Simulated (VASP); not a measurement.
The input files of a VASP run:

File POSCAR:
```
CdTe
1
    0.0000000000     3.2400000000     3.2400000000
    3.2400000000     0.0000000000     3.2400000000
    3.2400000000     3.2400000000     0.0000000000
Cd Te
1 1
Direct
  0.0000000000   0.0000000000   0.0000000000
  0.2500000000   0.2500000000   0.2500000000
```

KPOINTS:
```
Automatic mesh
0
Gamma
5 5 5
0 0 0
```

**INCAR**
```
SYSTEM = CdTe
PREC = Accurate
ENCUT = 400
EDIFF = 1E-6
NELM = 100
ALGO = Normal
LREAL = .FALSE.
LASPH = .TRUE.
ISMEAR = 1
SIGMA = 0.3
GGA = PE
LMAXMIX = 4
LWAVE = .FALSE.
LCHARG = .FALSE.
ISIF = 2
```

POTCAR, in this order: Cd Te (PBE.64 set). Program: vasp_std.

### Question
One choice in this input is risky. Which, and does it do harm here?

### Answer
The risk: Methfessel-Paxton smearing was used on a material with a gap. Here it does no harm: the run (PBE GGA, plane waves, VASP's PBE PAW potentials (set 64)) converges to nearly the same energy and pressure (2.46 against 2.47 GPa) as with the safe setting, Gaussian smearing of 0.05 eV.
File OSZICAR:
```
       N       E                     dE             d eps       ncg     rms          rms(c)
DAV:   1     0.879577123484E+02    0.87958E+02   -0.71727E+03   260   0.966E+02
DAV:   2    -0.158934292441E+01   -0.89547E+02   -0.86126E+02   310   0.253E+02
DAV:   3    -0.495701722282E+01   -0.33677E+01   -0.33625E+01   300   0.528E+01
DAV:   4    -0.498846788813E+01   -0.31451E-01   -0.31448E-01   380   0.441E+00
DAV:   5    -0.498853987914E+01   -0.71991E-04   -0.71991E-04   290   0.197E-01    0.585E+00
DAV:   6    -0.476894491593E+01    0.21959E+00   -0.46079E-01   295   0.901E+00    0.471E+00
DAV:   7    -0.475250122731E+01    0.16444E-01   -0.12703E-01   290   0.262E+00    0.178E+00
DAV:   8    -0.475326227527E+01   -0.76105E-03   -0.11540E-02   270   0.148E+00    0.528E-01
DAV:   9    -0.475359971175E+01   -0.33744E-03   -0.99589E-04   308   0.373E-01    0.128E-01
DAV:  10    -0.475367320590E+01   -0.73494E-04   -0.13789E-04   280   0.119E-01    0.539E-02
DAV:  11    -0.475371660623E+01   -0.43400E-04   -0.85204E-05   273   0.698E-02    0.355E-02
DAV:  12    -0.475371536891E+01    0.12373E-05   -0.35049E-06   310   0.190E-02    0.214E-02
DAV:  13    -0.475371511229E+01    0.25661E-06   -0.71013E-07   190   0.474E-03
   1 F= -.47537151E+01 E0= -.47550479E+01  d E =0.399831E-02
```

The compound is CdTe in the zinc blende structure. The cell was not relaxed at this level.
